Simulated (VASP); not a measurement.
# CdBrCl: screened Coulomb integrals of an active space by constrained RPA

CdBrCl, molecule in box, 3 atoms in the cell. PBE, constrained RPA for the effective Coulomb interaction; PAW potentials Cl_GW, Cd_GW, Br_GW (PBE set).

Room added around the molecule (Å): 8; Target states: HOMO-1 to LUMO+2; Empty bands asked for: 302; Cutoff of the response function (eV): 80.

## Input

INCAR.step1:
```
SYSTEM = CdBrCl
ENCUT = 350 ; PREC = Accurate
ISMEAR = -1 ; SIGMA = 0.02
LASPH = .TRUE. ; EDIFF = 1E-7
GGA = PE ; ALGO = Normal
NELM = 150 ; LWAVE = .TRUE.
LCHARG = .FALSE.
```

INCAR.step2, as INCAR.step1 but for:
```
- NELM = 150
+ NELM = 40
+ NELMIN = 12
+ NBANDS = 315
+ LOPTICS = .TRUE.
```

INCAR.step3:
```
SYSTEM = CdBrCl
ENCUT = 350
PREC = Accurate
ISMEAR = -1
SIGMA = 0.02
LASPH = .True.
GGA = PE
ALGO = CRPA
NBANDS = 316
ENCUTGW = 80
PRECFOCK = Fast
LOCALIZED_BASIS = BLOCH
LWAVE = .False.
LCHARG = .False.
NCRPA_BANDS = 12 13 14 15 16
NTARGET_STATES = 12 13 14 15 16
```

KPOINTS:
```
k-points
0
Gamma
  1 1 1
```

POSCAR:
```
CdBrCl
1.0
    8.9700000000      0.0000000000      0.0000000000
    0.0000000000     12.4500000000      0.0000000000
    0.0000000000      0.0000000000      9.0000000000
Cl Cd Br
1 1 1
Direct
    0.5541750300      0.6787951800      0.5556222200
    0.5014437000      0.5048674700      0.5015000000
    0.4458249700      0.3212048200      0.4443777800
```

Commands (each step's output is kept before the next begins):
```
cat potpaw_PBE.64/Cl_GW/POTCAR potpaw_PBE.64/Cd_GW/POTCAR potpaw_PBE.64/Br_GW/POTCAR > POTCAR
cp INCAR.step1 INCAR
mpirun -np 4 vasp_std > vasp.out
cp INCAR.step2 INCAR
mpirun -np 4 vasp_std > vasp.out
cp INCAR.step3 INCAR
mpirun -np 4 vasp_std > vasp.out
```

## Result

- Screened Coulomb integral, mean over all pairs of target states (eV): 5.58
- Bare Coulomb integral, mean over all pairs (eV): 6.65

Target levels:

| Band | Energy (eV) | Occupation |
|---|---|---|
| 12 | -6.67 | 1.00 |
| 13 | -6.66 | 1.00 |
| 14 | -2.54 | 0.00 |
| 15 | -0.81 | 0.00 |
| 16 | -0.81 | 0.00 |

Screened density-density integrals (eV):

| Band | 12 | 13 | 14 | 15 | 16 |
|---|---|---|---|---|---|
| 12 | 7.42 | 6.64 | 5.39 | 4.96 | 5.12 |
| 13 | 6.64 | 7.42 | 5.39 | 5.10 | 4.97 |
| 14 | 5.39 | 5.39 | 5.63 | 5.39 | 5.41 |
| 15 | 4.96 | 5.10 | 5.39 | 5.85 | 5.25 |
| 16 | 5.12 | 4.97 | 5.41 | 5.25 | 5.90 |

Screened exchange integrals (eV):

| Band | 12 | 13 | 14 | 15 | 16 |
|---|---|---|---|---|---|
| 12 | 7.42 | 0.39 | 0.14 | 0.04 | 0.21 |
| 13 | 0.39 | 7.42 | 0.14 | 0.21 | 0.04 |
| 14 | 0.14 | 0.14 | 5.63 | 0.47 | 0.47 |
| 15 | 0.04 | 0.21 | 0.47 | 5.85 | 0.31 |
| 16 | 0.21 | 0.04 | 0.47 | 0.31 | 5.90 |

Bare density-density integrals (eV):

| Band | 12 | 13 | 14 | 15 | 16 |
|---|---|---|---|---|---|
| 12 | 9.91 | 8.93 | 6.36 | 5.45 | 5.65 |
| 13 | 8.93 | 9.91 | 6.36 | 5.63 | 5.47 |
| 14 | 6.36 | 6.36 | 6.74 | 6.33 | 6.36 |
| 15 | 5.45 | 5.63 | 6.33 | 6.97 | 6.27 |
| 16 | 5.65 | 5.47 | 6.36 | 6.27 | 7.03 |

Limits: bands 12 and 13 have equal energies, and equal levels are mixed arbitrarily, so single integrals with them aren't fixed.

VASP 6.6.1 took 114 s on 4 cores (Intel Xeon Platinum 8259CL @ 2.50GHz (Skylake/Cascade Lake)), a shared host.
